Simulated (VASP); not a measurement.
CsBr (CsCl type), at 1.04 of the tabulated volume:

```xyz
2
Lattice="4.3465 0.0000 0.0000 0.0000 4.3465 0.0000 0.0000 0.0000 4.3465" Properties=species:S:1:pos:R:3 pbc="T T T"
Cs     0.0000     0.0000     0.0000
Br     2.1732     2.1732     2.1732
```

The lowest empty band near Γ, direction [110], from PBE with spin-orbit coupling in VASP (PAW); its two spin partners are averaged. The gap over the points computed is 4.19 eV, and the next band on that side lies 0.59 eV away at the edge.

Run with 400 eV cut-off, 7×7×7 Γ-centred mesh, Gaussian smearing of 0.050 eV, potentials Cs_sv Br.

```
distance from the edge in k (1/Å)  distance in energy (meV)
---------------------------------  ------------------------
0.018                                                   4.0
0.025                                                   7.6
0.035                                                  14.9
0.050                                                  30.2
0.070                                                  58.8
```

Problem. Fit a parabola, E = ħ²k²/2m* (ħ²/2m0 = 3.810 eV Å²), and predict the row at 0.095 1/Å. On which side of the parabola should the computed level lie?

Solution. The electron mass is m* = 0.317 m0, and so 108.5 meV. The mass from each single row grows with distance from the edge, so the band flattens and the level should lie below the parabola. The run gave 107.0 meV, -1.5 meV from the fit.

Left out are points under 3 meV from the edge, since the levels carry 0.1 meV, and points farther than half the way to the next band.

The compound is CsBr in the CsCl type structure. The cell was not relaxed at this level.
